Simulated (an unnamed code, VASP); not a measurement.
# Cross-check of CaI2 between VASP and the unnamed code, part 2 of 2

Aim: how closely do two programs agree when they are given the same cell, functional and k mesh? The cell is taken from a series of runs on this material, whose earlier steps may have relaxed, scaled, displaced or heated it; both programs get it as it stands.

VASP 6.6.1 and the unnamed code.

So far: The structure; VASP: zone-centre phonons, LDA.

**2. VASP: zone-centre phonons, LDA (continued)**

Level of this step: LDA; plane waves and PAW (Ca_sv, I) (VASP).

Numbers of over 12 decimals in the logs are rounded to 6 here.

From OUTCAR (step 2):

```text
ion  position               nearest neighbor table
   1  0.000  0.000  0.329-   2 3.06   2 3.06   2 3.06   3 3.06   3 3.06   3 3.06
   2  0.333  0.667  0.387-   1 3.06   1 3.06   1 3.06
   3  0.667  0.333  0.271-   1 3.06   1 3.06   1 3.06

  LATTYP: Found a hexagonal cell.
 ALAT       =     4.3461205898
 C/A-ratio  =     6.9947437886

 Subroutine GETGRP returns: Found 12 space group operations
 (whereof  6 operations were pure point group operations)

The static configuration has the point symmetry C_3v.
 The point group associated with its full space group is D_3d.

 Found      7 irreducible k-points:

   k-points           NKPTS =      7   k-points in BZ     NKDIM =      7   number of bands    NBANDS=     18

   dimension x,y,z NGX =    32 NGY =   32 NGZ =  224
   dimension x,y,z NGXF=    64 NGYF=   64 NGZF=  448

   ENCUT  =  500.0 eV  36.75 Ry    6.06 a.u.   7.92  7.92 55.43*2*pi/ulx,y,z

   NELECT =      24.0000    total number of electrons

 k-points in reciprocal lattice and weights: Automatic mesh
   0.00000000  0.00000000  0.00000000       0.028
   0.16666667  0.00000000  0.00000000       0.167
   0.33333333  0.00000000  0.00000000       0.167
   0.50000000 -0.00000000  0.00000000       0.083
   0.16666667  0.16666667  0.00000000       0.167
   0.33333333  0.16666667  0.00000000       0.333
   0.33333333  0.33333333  0.00000000       0.056

 average (electrostatic) potential at core
       1 -52.7601       2 -99.6983       3 -99.6983

  Total        0.0750123      0.0750123      0.0640689     -0.0000000      0.0000000      0.0000000
  in kB        0.2416772      0.2416772      0.2064191     -0.0000000      0.0000000      0.0000000
  external PRESSURE =       0.2299245 kB  Pullay stress =       0.0000000 kB

  energy-cutoff  :      500.00
  volume of cell :      497.29
      direct lattice vectors                 reciprocal lattice vectors
     4.346120590  0.000000000  0.000000000     0.230090256  0.132842671  0.000000000
    -2.173060295  3.763850839  0.000000000     0.000000000  0.265685343  0.000000000
     0.000000000  0.000000000 30.400000000     0.000000000  0.000000000  0.032894737

 POSITION                                       TOTAL-FORCE (eV/Angst)
 -----------------------------------------------------------------------------------
      0.00000      0.00000     10.00000        -0.000000      0.000000      0.000000
     -0.00000      2.50923     11.75308         0.000000      0.000000      0.021085
      2.17306      1.25462      8.24692        -0.000000      0.000000     -0.021085
 -----------------------------------------------------------------------------------
    total drift:                                0.000000     -0.000000     -0.000007

 MACROSCOPIC STATIC DIELECTRIC TENSOR (including local field effects in DFT)
 ------------------------------------------------------
           1.714431    -0.000000     0.000000
          -0.000000     1.714431     0.000000
          -0.000000    -0.000000     1.205227
 ------------------------------------------------------

 PIEZOELECTRIC TENSOR (including local field effects)  for field in x, y, z        (C/m^2)
          XX          YY          ZZ          XY          YZ          ZX
  --------------------------------------------------------------------------------
  x     0.00000     0.00000     0.00000     0.00000     0.00000     0.00000
  y     0.00000     0.00000     0.00000     0.00000     0.00000     0.00000
  z     0.00000     0.00000     0.00000     0.00000     0.00000     0.00000

 BORN EFFECTIVE CHARGES (including local field effects) (in |e|, cummulative output)
 ---------------------------------------------------------------------------------
 ion    1
    1     2.40792     0.00000     0.00000
    2     0.00000     2.40792     0.00000
    3     0.00000     0.00000     0.48839
 ion    2
    1    -1.20396     0.00000     0.00000
    2     0.00000    -1.20396     0.00000
    3     0.00000     0.00000    -0.24419
 ion    3
    1    -1.20396     0.00000     0.00000
    2     0.00000    -1.20396     0.00000
    3     0.00000     0.00000    -0.24419

 Eigenvectors and eigenvalues of the dynamical matrix
 ----------------------------------------------------

   1 f  =    7.025749 THz    44.144081 2PiTHz  234.353748 cm-1    29.056149 meV
             X         Y         Z           dx          dy          dz
      0.000000  0.000000 10.000000     0.000000    0.000000    0.929251
     -0.000000  2.509234 11.753084    -0.000000   -0.000000   -0.261240
      2.173060  1.254617  8.246916    -0.000000   -0.000000   -0.261240

   2 f  =    5.036030 THz    31.642308 2PiTHz  167.983871 cm-1    20.827336 meV
             X         Y         Z           dx          dy          dz
      0.000000  0.000000 10.000000     0.000001   -0.929094   -0.000000
     -0.000000  2.509234 11.753084    -0.000000    0.261519   -0.000000
      2.173060  1.254617  8.246916    -0.000000    0.261519   -0.000000

   3 f  =    5.036030 THz    31.642308 2PiTHz  167.983871 cm-1    20.827336 meV
             X         Y         Z           dx          dy          dz
      0.000000  0.000000 10.000000    -0.929094   -0.000001    0.000000
     -0.000000  2.509234 11.753084     0.261519    0.000000    0.000000
      2.173060  1.254617  8.246916     0.261519    0.000000   -0.000000

   4 f  =    2.766382 THz    17.381690 2PiTHz   92.276567 cm-1    11.440831 meV
             X         Y         Z           dx          dy          dz
      0.000000  0.000000 10.000000    -0.000000    0.000000   -0.000000
     -0.000000  2.509234 11.753084     0.000000   -0.000000   -0.707107
      2.173060  1.254617  8.246916    -0.000000    0.000000    0.707107

   5 f  =    2.161173 THz    13.579050 2PiTHz   72.088970 cm-1     8.937889 meV
             X         Y         Z           dx          dy          dz
      0.000000  0.000000 10.000000    -0.000000    0.000000   -0.000000
     -0.000000  2.509234 11.753084    -0.000009   -0.707107   -0.000000
      2.173060  1.254617  8.246916     0.000009    0.707107   -0.000000

   6 f  =    2.161173 THz    13.579050 2PiTHz   72.088970 cm-1     8.937889 meV
             X         Y         Z           dx          dy          dz
      0.000000  0.000000 10.000000    -0.000000   -0.000000    0.000000
     -0.000000  2.509234 11.753084    -0.707107    0.000009    0.000000
      2.173060  1.254617  8.246916     0.707107   -0.000009    0.000000

   7 f/i=    0.001233 THz     0.007747 2PiTHz    0.041129 cm-1     0.005099 meV
             X         Y         Z           dx          dy          dz
      0.000000  0.000000 10.000000     0.000000   -0.000000    0.369450
     -0.000000  2.509234 11.753084     0.000000   -0.000000    0.657079
      2.173060  1.254617  8.246916     0.000000   -0.000000    0.657079

   8 f/i=    0.003016 THz     0.018948 2PiTHz    0.100594 cm-1     0.012472 meV
             X         Y         Z           dx          dy          dz
      0.000000  0.000000 10.000000     0.136229   -0.343840   -0.000000
     -0.000000  2.509234 11.753084     0.241989   -0.610778   -0.000000
      2.173060  1.254617  8.246916     0.241989   -0.610778   -0.000000

   9 f/i=    0.003016 THz     0.018948 2PiTHz    0.100594 cm-1     0.012472 meV
             X         Y         Z           dx          dy          dz
      0.000000  0.000000 10.000000    -0.343840   -0.136229   -0.000000
     -0.000000  2.509234 11.753084    -0.610778   -0.241989   -0.000000
      2.173060  1.254617  8.246916    -0.610778   -0.241989   -0.000000

 MACROSCOPIC STATIC DIELECTRIC TENSOR IONIC CONTRIBUTION
 ------------------------------------------------------
           0.586999    -0.000000     0.000000
          -0.000000     0.586999    -0.000000
           0.000000    -0.000000     0.012413
 ------------------------------------------------------

 ELASTIC MODULI CONTR FROM IONIC RELAXATION (kBar)
 Direction    XX          YY          ZZ          XY          YZ          ZX
 --------------------------------------------------------------------------------
 XX         -40.3610    -20.9549    -48.9167     -0.0000     21.7279      0.0000
 YY         -20.9549    -40.3610    -48.9167      0.0000    -21.7279     -0.0000
 ZZ         -48.9167    -48.9167    -78.0499     -0.0000      0.0000      0.0000
 XY          -0.0000      0.0000     -0.0000     -9.7031      0.0000     20.0324
 YZ          21.7279    -21.7279      0.0000      0.0000    -48.6549     -0.0000
 ZX           0.0000     -0.0000      0.0000     20.0324     -0.0000    -41.3579
 --------------------------------------------------------------------------------

 PIEZOELECTRIC TENSOR IONIC CONTR  for field in x, y, z        (C/m^2)
          XX          YY          ZZ          XY          YZ          ZX
  --------------------------------------------------------------------------------
  x     0.00000    -0.00000     0.00000     0.00000    -0.00000    -0.00000
  y    -0.00000     0.00000    -0.00000    -0.00000     0.00000     0.00000
  z     0.00000     0.00000     0.00000     0.00000     0.00000    -0.00000
```

**3. The unnamed code: zone-centre phonons, LDA**

The unnamed code runs on its default PAW (the set named soft_2) files.

The same cell, functional (in two slightly different forms) and mesh now go to the unnamed code, which takes its cutoff from its data sets.

input.yaml reads:

```yaml
crystal:
  lattice:
    - [4.3461205898, 0.0, 0.0]
    - [-2.1730602949, 3.7638508387, 0.0]
    - [0.0, 0.0, 30.4]
  atoms:
    - { symbol: Ca, position: [0.0, 0.0, 0.3289473684] }
    - { symbol: I, position: [0.3333333333, 0.6666666667, 0.3866146055] }
    - { symbol: I, position: [0.6666666667, 0.3333333333, 0.2712801314] }
  periodic: [true, true, false]
kpoints:
  mp_grid: { grid: [6, 6, 1] }
hamiltonian:
  xc: lda
scf:
  occupations: { method: fixed }
output:
  eigenvalues: true
phonons:
  method: dfpt
  dielectric: true
```

Started as:

```console
> dft run input.yaml --threads 2 --pin off --max-ram 5120MiB --backend cpu --events-out ev --progress --plain --runs-dir out
```

The log of the run:

```text
Warning: phonons.dielectric: true without phonons.rigid_motions: the static dielectric tensor ε⁰ will be withheld (ε∞, Z* and the rows of modes are given); for a crystal or a slab, whose only rigid motions are the translations, set phonons.rigid_motions: translations
Warning: crystal.symmetry: narrowed to the stabiliser of the run's FFT grids — unitary ops 12 → 6. A phonons.method: dfpt run fills in the rows of the dynamical matrix that it does not solve by its symmetry operations, which is exact only for operations that map its FFT grids onto themselves: filled in by any other, the frequencies could depend on the order in which like atoms are typed, or, by more than the grids' own error, on where the crystal sits among the grids' points. Excluded: 6 operations. The run can therefore solve more perturbations, solve them on more k-points, or both, and cost more. [rest of the remark cut]
Engine: dft, x86_64-unknown-linux-gnu
Pseudopotentials: kind: paw
Pseudopotential: Ca, paw, valence charge 10, recommended cutoff 420 eV (normal), Ca.paw
Pseudopotential: I, paw, valence charge 17, recommended cutoff 420 eV (normal), I.paw
Functional definition: SPW92
  exchange = slater_x
  correlation = pw_c
Crystal: 3 atoms, lattice volume = 497.288 Å³
Basis set: ecut = 420 eV, 9779 PW (Γ), exchange–correlation on 60×60×432 points (8 copies of the dense FFT grid, shifted against one another)
Bands: 27, of which v1, the nominal top of the filled ones, is band 22 counted from 1 (21 counted from 0)
Symmetry: 12 space group operations
k-points: 13 of 36 (irreducible under 2 space group operations, time reversal used)
Non-local potential: Ca, projectors of the file, l = 0: 3, l = 1: 2, l = 2: 2
Non-local potential: I, projectors of the file, l = 0: 2, l = 1: 2, l = 2: 2, l = 3: 2
PAW form: soft (Blöchl's): semilocal exchange-correlation on the pseudo side does not see the compensation charge
PAW frozen core: Ca, regenerated for the run's functional, and the local potential with it (the file was generated under x = pbe(κ = 0.804, μ = 0.219515), c = pbe(β = 0.066725))
PAW frozen core: I, regenerated for the run's functional, and the local potential with it (the file was generated under x = pbe(κ = 0.804, μ = 0.219515), c = pbe(β = 0.066725))
PAW one-centre angular grid: Ca, 110 points (default); XC on 64 Gauss nodes
PAW one-centre angular grid: I, 590 points (default); XC on 64 Gauss nodes
Initial density: superposition of atomic densities (neutral atoms: chi_scale 0, normalization atom), corrected by the library's trained network
Initial wavefunctions: pseudopotential atomic-orbital guess
Functional: x = slater, c = lda
SCF iter   1: F=—  HF=-16489.149580 eV  |F-HF|=—  |Δ(HF+E_count)|=         —  Δρ=2.06e-3  dr2=1.10e-2  ethr=1.77e-3  ⟨swp⟩=11.8  Hψ=2443  notcnv=0  defer=33
preconditioner: auto → Resta (q_TF=auto, 1.821 Å⁻¹)  ε∞=1.5  [insulator: Δε(μ)=3.523 eV  Ē_g=9.311 eV  n_scr=58 (ndim 8)  ℏωp=6.7 eV  f_vac=0.758  ε∞_Penn≈1.5  vacuum switching on, ρ_ref=6.3e-3 e/Å³]
SCF iter   2: F=—  HF=-16489.148067 eV  |F-HF|=—  |Δ(HF+E_count)|=   1.51e-3  Δρ=1.05e-3  dr2=2.39e-3  ethr=2.51e-5  ⟨swp⟩=5.8  Hψ=797  notcnv=0  defer=39
SCF iter   3: F=—  HF=-16489.148431 eV  |F-HF|=—  |Δ(HF+E_count)|=   3.64e-4  Δρ=2.00e-4  dr2=4.32e-4  ethr=5.44e-6  ⟨swp⟩=4.5  Hψ=628  notcnv=0  defer=38
SCF iter   4: F=—  HF=-16489.148358 eV  |F-HF|=—  |Δ(HF+E_count)|=   7.36e-5  Δρ=5.78e-5  dr2=4.28e-5  ethr=9.82e-7  ⟨swp⟩=4.0  Hψ=807  notcnv=0  defer=38
SCF iter   5: F=—  HF=-16489.148348 eV  |F-HF|=—  |Δ(HF+E_count)|=   9.78e-6  Δρ=1.67e-5  dr2=4.04e-6  ethr=9.72e-8  ⟨swp⟩=4.0  Hψ=758  notcnv=0  defer=38
SCF iter   6: F=—  HF=-16489.148485 eV  |F-HF|=—  |Δ(HF+E_count)|=   1.37e-4  Δρ=5.44e-6  dr2=3.75e-7  ethr=9.19e-9  ⟨swp⟩=3.5  Hψ=510  notcnv=0  defer=38
SCF iter   7: F=—  HF=-16489.148485 eV  |F-HF|=—  |Δ(HF+E_count)|=   2.90e-8  Δρ=1.04e-6  dr2=4.92e-9  ethr=8.51e-10  ⟨swp⟩=4.0  Hψ=729  notcnv=0  defer=38
SCF iter   8: F=—  HF=-16489.148485 eV  |F-HF|=—  |Δ(HF+E_count)|=   2.64e-8  Δρ=2.91e-7  dr2=7.62e-10  ethr=1.12e-11  ⟨swp⟩=3.8  Hψ=780  notcnv=0  defer=38
SCF iter   9: F=-16489.148485 eV  HF=-16489.148485 eV  |F-HF|=9.46e-11  |Δ(HF+E_count)|=   2.55e-9  Δρ=3.08e-8  dr2=6.34e-12  ethr=1.00e-12  ⟨swp⟩=29.8  Hψ=4403  notcnv=0
SCF 1 converged in 9 iterations: F = -16489.148485 eV  dr2 = 6.34e-12
  greatest PAW one-centre occupation: 1.000 electrons in one spin orbital (limit 2), on the I atom at site 2 (counted from 0), in its partial waves of l = 2
DFPT response loops at Γ: preconditioner auto → none (the input reference at scf.mixing.eps_inf says where Resta's filter doesn't serve); β = 0.50; Broyden in place of MSR1
── the response to a field inside a basis, on 6×6×1 k-points: an SCF that follows is theirs, and a resumed run solves both again ──
Bands: 23, of which v1, the nominal top of the filled ones, is band 22 counted from 1 (21 counted from 0)
k-points: 12 of 36 (irreducible under 2 space group operations, time reversal used)
Initial density: handed on by an earlier stage of this run
Initial wavefunctions: pseudopotential atomic-orbital guess (no wavefunctions were taken with the density)
Eigensolver: Dense (12 Hₖ)
SCF iter   1: F=—  HF=-16489.142607 eV  |F-HF|=—  |Δ(HF+E_count)|=         —  Δρ=3.23e-5  dr2=1.57e-6  ethr=1.00e-1
preconditioner: auto → Resta (q_TF=auto, 1.821 Å⁻¹)  ε∞=1.7  [insulator: Δε(μ)=3.645 eV  Ē_g=7.787 eV  n_scr=58 (ndim 8)  ℏωp=6.7 eV  f_vac=0.757  ε∞_Penn≈1.7  vacuum switching on, ρ_ref=4.4e-3 e/Å³]
SCF iter   2: F=—  HF=-16489.142608 eV  |F-HF|=—  |Δ(HF+E_count)|=   1.15e-6  Δρ=1.62e-5  dr2=3.73e-7  ethr=3.56e-9
SCF iter   3: F=-16489.142609 eV  HF=-16489.142609 eV  |F-HF|=6.29e-8  |Δ(HF+E_count)|=   4.93e-7  Δρ=2.39e-6  dr2=8.53e-8  ethr=8.47e-10
SCF 1 converged in 3 iterations: F = -16489.142609 eV  dr2 = 8.53e-8
  greatest PAW one-centre occupation: 1.000 electrons in one spin orbital (limit 2), on the I atom at site 1 (counted from 0), in its partial waves of l = 2
DFPT response loops at Γ: mixed as the last ones told, above
SCF converged after 9 iterations
Free energy (F): -16489.148485 eV
Harris-Foulkes:  -16489.148485 eV  (|F-HF|=9.46e-11)
Internal energy: -16489.148485 eV  (E = F + TS)
E sigma→0 (E₀):  -16489.148485 eV
Fermi energy:    -6.735801 eV
--- Per-component energies (eV) ---
  E_band       = -1420.968612
  E_kinetic    = 658.320450
  E_local      = -66167.931625  (includes V_loc(G=0)·N_el)
  E_nonlocal   = -103.547795
  E_hartree    = 32763.838030
  E_xc         = -390.544276
  E_vxc        = -428.304722  (∫ρ·V_xc dr)
  E_paw        = -10137.229439  (= ΣΔE_a)
  E_vpaw       = -907.181070  (= ΣTr[D̂ρ^β])
  E_aug_tail   = 0.000100  (compensation charges beyond the density's cutoff)
  E_ewald      = 26886.100474
  E_core_change = 1.845596  (= ΣΔE_core)
  E_smearing   = -0.000000  (= −TS)
  E_closure    = -0.000000  (closes the sum)
  Σ components = -16489.148485   (vs F -16489.148485, Δ=0.00e0)
--- Band table (eV; the first three rows and the last of 13) ---
  k-point 0: bands = [... 18 lower, -7.4782, -7.2937, -6.7358, -6.7358, -2.3264, -2.2470, -2.2470, -1.8818, ... 1 higher]
  k-point 1: bands = [... 18 lower, -7.5085, -7.4662, -7.1039, -6.9391, -2.5679, -1.9365, -1.9250, -1.5079, ... 1 higher]
  k-point 2: bands = [... 18 lower, -8.0430, -7.5608, -7.3102, -7.2945, -3.0161, -1.5360, -1.3868, -1.0017, ... 1 higher]
  k-point 12: bands = [... 18 lower, -8.0054, -7.8022, -7.7122, -7.4865, -2.6447, -1.7023, -1.2271, -0.8783, ... 1 higher]
--- Phonons (Γ-DFPT): 6 representative perturbations + reference, on 13 of 36 k-points (Σ response iterations 27) ---
  ASR residual: 1.144e-4 → 0.000e0 eV/Å²; symmetrization residual: 5.327e-5 eV/Å²
  The last average, over the group as it would stand without the narrowing to the FFT grids, took up to 8.547e-6 eV/Å² of the zone centre's force constants
  ASR residual per site (eV/Å²): 1.14e-4 2.89e-5 3.45e-5
  Γ frequencies (cm⁻¹): 0.00 0.00 0.00 71.47 71.47 92.07 166.95 166.95 234.79
  ε∞ (high-frequency dielectric tensor):
        1.706926    -0.000000     0.000000
       -0.000000     1.706926    -0.000000
        0.000000    -0.000000     1.170254
  α∞ (the layer's polarisability for a field applied outside it; Å, Gaussian; ε∞ is over the cell's 30.400 Å):
        1.710164    -0.000000     0.000000
       -0.000000     1.710164    -0.000000
        0.000000    -0.000000     0.411871
  ε⁰ (static dielectric tensor): not given — the deck does not say what the cell's rigid motions are, and on a molecule in a box or a wire the rigid rotations would enter the sum over the modes at Γ. For a crystal or a slab, whose only rigid motions are the translations, set phonons.rigid_motions: translations.
  Born effective charges Z* (e; rows j = field, columns β = displacement):
    site 0:
         2.41874   -0.00000    0.00000
        -0.00000    2.41874   -0.00000
         0.00000   -0.00000    0.41203
    site 1:
        -1.20937   -0.00000   -0.00000
         0.00000   -1.20937    0.00000
        -0.00000    0.00000   -0.20602
    site 2:
        -1.20937    0.00000   -0.00000
         0.00000   -1.20937    0.00000
        -0.00000    0.00000   -0.20602
  Z* charge neutrality: 7.576e-3 e pre-enforcement
  solved inside a basis spanned on kpoints, on 6×6×1 k-points, its susceptibility summed on 10×10×1: ε∞ is read to err by 2.5e-3, Z* by 2.1e-2 e (field_mesh: kpoints solves on kpoints); Z* is corrected for what the basis lacks
  optical modes at Γ without the LO–TO term, one row a degenerate level:
      ω (cm⁻¹)  modes    IR ((D/Å)²/amu)
         71.47      2             0.0000
         92.07      1             0.0000
        166.95      2             7.7990
        234.79      1             0.1132
```

Wall time 2.2 min (2 threads of Intel Xeon 6975P-C (Granite Rapids), shared host); peak memory 1.5 GiB.

Reading the cycles: dr2 is the Hartree energy of the density residual (eV), the measure of convergence; HF is the Harris–Foulkes estimate of the energy, which meets the free energy F at convergence.

**4. Comparison**

Known differences besides the potentials themselves: fixed occupations in the unnamed code, narrow Gaussian smearing in VASP; the unnamed code cuts the interaction across the vacuum, VASP repeats the sheet without a dipole correction; VASP's response is taken on the typed mesh, the unnamed code refines its own for the field response alone; the data sets hold 44 valence electrons in the unnamed code (on its default PAW (the set named soft_2) files) and 24 in VASP; the cutoff is 420 eV in the unnamed code and 500 eV in VASP; VASP's log shows a relativistic correction to its local exchange, the unnamed code's none. Total energies have different zeros and are not compared.

Both answers:

```tsv
quantity	unnamed code	VASP	difference
optical mode 1 to 2 (cm⁻¹)	71.5	72.1	-0.86 %
optical mode 3 (cm⁻¹)	92.1	92.3	-0.22 %
optical mode 4 to 5 (cm⁻¹)	166.9	168.0	-0.62 %
optical mode 6 (cm⁻¹)	234.8	234.4	+0.19 %
```

Not compared: the dielectric constant (it scales with the vacuum, whose height the programs need not share). Modes are paired by rising frequency, not by their patterns, so a pair may set unlike modes beside each other; they are those without the splitting of longitudinal modes. Where the cell holds vacuum, a pressure given here is an average over it and none of the material.

**5. What came out**

```
r.m.s. difference of the optical zone-centre modes, each program's sorted by frequency (zone-centre phonons, LDA) : 0.72 cm⁻¹
difference in optical mode 1 to 2 (zone-centre phonons, LDA)                                                      : -0.9 %
```

**Reading.** The r.m.s. difference of the optical zone-centre modes, each program's sorted by frequency is 0.72 cm⁻¹ (zone-centre phonons, LDA). The data sets hold unlike numbers of valence electrons (44 in the unnamed code and 24 in VASP), so part of the differences may come from the potentials. Among the rows given in per cent, the largest difference of the zone-centre phonons, LDA pair is in optical mode 1 to 2, -0.9 %. Such differences can come from data sets, numerical settings and the points named under the comparisons, not from the functional's error against experiment.

[Lines on the potential files, build, host, timing and source positions are cut from VASP's logs without a mark.]

[Logs are printed without paths, hosts, clocks, repeated set-up lines and the standing remarks that a program may print on its own settings, such as how far it seeks lower states.]

[Hosts, paths, dates, database ids (printed as entryN), source tags and the programs' standing remarks are cut or masked in the printed files.]

[VASP runs that did not converge can be left out without a line of their own.]
